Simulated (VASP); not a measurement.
# TiSb (zincblende type) (F-43m) in VASP: a series of runs, part 2 of 2

VASP 6.6.1.

## 3. Electric field gradients, PBE (30.09 Å³/atom)

This run uses another cell than the first one, of 30.09 Å³/atom.

File INCAR:

```
SYSTEM = TiSb
PREC     = Accurate       ! precision mode
ENCUT    = 400            ! plane-wave cutoff, eV
EDIFF    = 1E-8           ! SCF threshold, eV
ISMEAR   = -1             ! smearing method
SIGMA    = 0.05           ! smearing width, eV
LREAL    = .FALSE.        ! projectors in reciprocal space
LASPH    = .TRUE.         ! aspherical terms in the spheres
NELM     = 120            ! most SCF steps
ALGO     = Normal         ! electronic algorithm
ISIF     = 2              ! what is computed and relaxed
LWAVE    = .FALSE.        ! write WAVECAR
LCHARG   = .FALSE.        ! write CHGCAR
GGA      = PE             ! functional
LEFG     = .TRUE.       
NBANDS   = 16             ! bands
GGA_COMPAT= .FALSE.
```

File KPOINTS:

```
regular mesh
0
G
  9 9 9
  0 0 0
```

File POSCAR:

```
TiSb
1.0
    0.0000000000      3.1104790473      3.1104790473
    3.1104790473      0.0000000000      3.1104790473
    3.1104790473      3.1104790473      0.0000000000
Ti Sb
1 1
Direct
    0.0000000000      0.0000000000      0.0000000000
    0.2500000000      0.2500000000      0.2500000000
```

Potentials or basis: VASP PAW PBE potentials, release 64 (Ti_sv, Sb).

The run is started by

```
$ cat potpaw_PBE.64/Ti_sv/POTCAR potpaw_PBE.64/Sb/POTCAR > POTCAR
$ mpirun -np 1 vasp_std > vasp.out
```

OUTCAR:

```text
SYSTEM = TiSb
   PREC = Accurate
   ENCUT = 400
   EDIFF = 1E-8
   ISMEAR = -1
   LREAL = .FALSE.
   LASPH = .TRUE.
   NELM = 120
   ISIF = 2
   GGA = PE

 ion  position               nearest neighbor table
   1  0.000  0.000  0.000-   2 2.69   2 2.69   2 2.69   2 2.69
   2  0.250  0.250  0.250-   1 2.69   1 2.69   1 2.69   1 2.69

  LATTYP: Found a face centered cubic cell.
 ALAT       =     6.2209580946

  Lattice vectors:

 A1 = (   0.0000000000,   3.1104790473,   3.1104790473)
 A2 = (   3.1104790473,   0.0000000000,   3.1104790473)
 A3 = (   3.1104790473,   3.1104790473,   0.0000000000)

Analysis of symmetry for initial positions (statically):
=====================================================================
 Subroutine PRICEL returns:
 Original cell was already a primitive cell.

 Routine SETGRP: Setting up the symmetry group for a
 face centered cubic supercell.

 Subroutine GETGRP returns: Found 24 space group operations
 (whereof 24 operations were pure point group operations)
 out of a pool of 48 trial point group operations.

The static configuration has the point symmetry T_d .

Analysis of symmetry for dynamics (positions and initial velocities):
=====================================================================
 Subroutine PRICEL returns:
 Original cell was already a primitive cell.

 Routine SETGRP: Setting up the symmetry group for a
 face centered cubic supercell.

 Subroutine GETGRP returns: Found 24 space group operations
 (whereof 24 operations were pure point group operations)
 out of a pool of 48 trial point group operations.

The dynamic configuration has the point symmetry T_d .

[... 158 lines left out ...]
      4     -28.8015      2.00000
      5      -4.8589      2.00000
      6       3.1412      2.00000
[... 433 lines left out ...]
      3     -28.8061      2.00000
      4     -28.8061      2.00000
      5      -3.6226      2.00000
      6       1.4241      2.00000
[... 8 lines left out ...]
     15      10.3701      0.00000
     16      16.2186      0.00000

 [... further k-points ...]

------------------------ aborting loop because EDIFF is reached ----------------------------------------

  FORCE on cell =-STRESS in cart. coord.  units (eV):
  Direction    XX          YY          ZZ          XY          YZ          ZX
  --------------------------------------------------------------------------------------
  -------------------------------------------------------------------------------------
  Total        0.3675344      0.3675344      0.3675344      0.0000000      0.0000000      0.0000000
  in kB        9.7835569      9.7835569      9.7835569      0.0000000      0.0000000      0.0000000
  external PRESSURE =       9.7835569 kB  Pullay stress =       0.0000000 kB

 VOLUME and BASIS-vectors are now :
 -----------------------------------------------------------------------------
  energy-cutoff  :      400.00
  volume of cell :       60.19
      direct lattice vectors                 reciprocal lattice vectors
     0.000000000  3.110479047  3.110479047    -0.160746944  0.160746944  0.160746944
     3.110479047  0.000000000  3.110479047     0.160746944 -0.160746944  0.160746944
     3.110479047  3.110479047  0.000000000     0.160746944  0.160746944 -0.160746944

 POSITION                                       TOTAL-FORCE (eV/Angst)
 -----------------------------------------------------------------------------------
      0.00000      0.00000      0.00000        -0.000000     -0.000000     -0.000000
      1.55524      1.55524      1.55524         0.000000      0.000000      0.000000
 -----------------------------------------------------------------------------------
    total drift:                               -0.000000     -0.000000     -0.000000

  FREE ENERGIE OF THE ION-ELECTRON SYSTEM (eV)
  ---------------------------------------------------
  free  energy   TOTEN  =       -11.4674371696 eV

  energy  without entropy=      -11.4442502631  energy(sigma->0) =      -11.45584372

 Electric field gradients (V/A^2)
---------------------------------------------------------------------
 ion       V_xx      V_yy      V_zz      V_xy      V_xz      V_yz
---------------------------------------------------------------------
   1      -0.000     0.000     0.000     0.000     0.000     0.000
   2       0.000    -0.000    -0.000     0.000     0.000     0.000
---------------------------------------------------------------------

 Electric field gradients after diagonalization (V/A^2)
 (convention: |V_zz| > |V_xx| > |V_yy|)
----------------------------------------------------------------------
 ion       V_xx      V_yy      V_zz     asymmetry (V_yy - V_xx)/ V_zz
----------------------------------------------------------------------
   1      -0.000    -0.000     0.000       0.000
   2      -0.000    -0.000     0.000       0.000
----------------------------------------------------------------------

           NMR quadrupolar parameters

 Cq : quadrupolar parameter    Cq=e*Q*V_zz/h
 eta: asymmetry parameters     (V_yy - V_xx)/ V_zz
 Q  : nuclear electric quadrupole moment in mb (millibarn)
----------------------------------------------------------------------
 ion       Cq(MHz)       eta       Q (mb)
----------------------------------------------------------------------
   1       0.000       0.000       1.000
   2       0.000       0.000       1.000
----------------------------------------------------------------------
```

Wall time 40 s (1 thread of Intel Xeon 8481C, shared host); peak memory 0.18 GiB.

What came out:

```
Free energy                             : -11.4674 eV
Pressure                                : 1.0 GPa
Band gap on the k mesh                  : zero (an odd number of electrons rules out a gap without spin polarisation)
Largest electric field gradient by atom : under 0.05 V/Å² on every atom
```

Caveat: spin-orbit coupling is left out, which moves the levels of the heavy elements; an odd number of electrons without spin polarisation forces a metal; a magnetic or distorted state may lie lower.
